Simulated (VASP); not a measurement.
## A VASP 6.6.1 single-point calculation on AgF

INCAR

```
ISIF = 2
PREC = Accurate
GGA = PS
ENCUT = 520
LCHARG = .FALSE.
NELM = 98
NSW = 0
LREAL = .FALSE.
LASPH = .TRUE.
ISMEAR = 1
EDIFF = 1E-7
NBANDS = 16
SIGMA = 0.4
IBRION = -1
LWAVE = .FALSE.
```

KPOINTS

```
KPOINTS created by Atomic Simulation Environment
0
Gamma
8 8 8
0 0 0
```

POSCAR

```
Ag F
 1.0000000000000000
     0.0000000000000000    2.6741814788030553    2.6741814788030553
     2.6741814788030553    0.0000000000000000    2.6741814788030553
     2.6741814788030553    2.6741814788030553    0.0000000000000000
 Ag  F
   1   1
Cartesian
  0.0000000000000000 -0.0000000000000000  0.0000000000000000
  1.3370907394015277  1.3370907394015277  1.3370907394015277
```

The recommended PBE PAW datasets give the neutral cell 18 valence electrons.

Command

```
mpirun -np 1 vasp_std
```

Q: Predict the outcome of this run.

A: It converged. Results: gap between bands v and c on the k mesh 0.00 eV; least direct gap on the k mesh 0.00 eV; pressure -1.1 GPa. Band v is the last that the valence electrons fill when counted band by band, and c is the next.

OSZICAR

```
N       E                     dE             d eps       ncg     rms          rms(c)
DAV:   1     0.100986889113E+03    0.10099E+03   -0.92977E+03   936   0.104E+03
DAV:   2    -0.452431652995E+01   -0.10551E+03   -0.97400E+02  1056   0.248E+02
DAV:   3    -0.744175999202E+01   -0.29174E+01   -0.29101E+01  1136   0.431E+01
DAV:   4    -0.745368010888E+01   -0.11920E-01   -0.11920E-01  1136   0.292E+00
DAV:   5    -0.745377038389E+01   -0.90275E-04   -0.90275E-04  1168   0.259E-01    0.591E+00
DAV:   6    -0.675178058040E+01    0.70199E+00   -0.18967E+00  1088   0.164E+01    0.406E+00
DAV:   7    -0.671459688031E+01    0.37184E-01   -0.15507E-01   928   0.498E+00    0.252E+00
DAV:   8    -0.670392499688E+01    0.10672E-01   -0.76056E-02   992   0.258E+00    0.737E-01
DAV:   9    -0.670151353766E+01    0.24115E-02   -0.59752E-03  1080   0.752E-01    0.893E-02
DAV:  10    -0.670179939880E+01   -0.28586E-03   -0.25920E-04   984   0.137E-01    0.659E-02
DAV:  11    -0.670183077640E+01   -0.31378E-04   -0.40140E-05  1120   0.517E-02    0.172E-02
DAV:  12    -0.670183220337E+01   -0.14270E-05   -0.12906E-05   976   0.373E-02    0.101E-02
DAV:  13    -0.670183155277E+01    0.65061E-06   -0.19366E-06  1192   0.201E-02    0.121E-03
DAV:  14    -0.670183159324E+01   -0.40474E-07   -0.12640E-07   744   0.428E-03
   1 F= -.67018316E+01 E0= -.67188723E+01  d E =0.511220E-01
```

One setting is odd (smearing far too wide), but here it hardly changes the result.

On sound settings PBEsol gives a gap of 0.00 eV on its mesh and a pressure of -1.0 GPa for the intended cell. This run's energy (σ→0) differs from it by 2 meV an atom.

Cost: the VASP run behind this (2 atoms in its input) took 7.6 s (wall time) on one MPI rank of Intel Xeon 6975P-C. The host was shared, so the time is rough.
